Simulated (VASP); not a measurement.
Te2As, 3 atoms in the cell. It takes space group P6mm (No. 183, hexagonal). The conventional cell has a = 3.236 Å, b = 3.236 Å, c = 9.618 Å, α = 90.00°, β = 90.00°, γ = 120.00°. Te (site symmetry 6mm) has 1 As at 2.90 Å and 7 Te at 3.24 to 3.84 Å within 3.9 Å. Within 3.9 Å of Te (site symmetry 6mm) lie 1 As at 2.87 Å and 7 Te at 3.24 to 3.84 Å. As (site symmetry 6mm) has 2 Te at 2.87 to 2.90 Å and 6 As at 3.24 Å within 3.8 Å. The cell was generated, and may not be a known phase.

| Quantity | Value |
| --- | --- |
| Program | VASP 6.6.1 |
| Task | single point |
| Functional | PBE |
| Potentials or basis | VASP PAW PBE potentials, release 64 (Te, As) |
| Cutoff | 500 eV |
| k mesh | 6 × 6 × 3 |
| Occupations | gaussian, width 0.2 eV |
| Spin | no spin polarisation |
| Dipole correction | no |
| Further INCAR settings | ALGO = Normal; EDIFF = 1e-06; NBANDS = 16 |

Potentials or basis: VASP PAW PBE potentials, release 64 (Te, As).

Run with:

```sh
$ cat potpaw_PBE.64/Te/POTCAR potpaw_PBE.64/As/POTCAR > POTCAR
$ mpirun -np 1 vasp_std > vasp.out
```

Hardware: 1 thread of Intel Xeon 8259CL (shared host).

**Question.** Estimate the wall time of this run.

**Answer.** Wall time 14 s on 1 thread of Intel Xeon 8259CL, on a shared host, peak memory 0.19 GiB. Counts: scf iterations 13, k points 14.
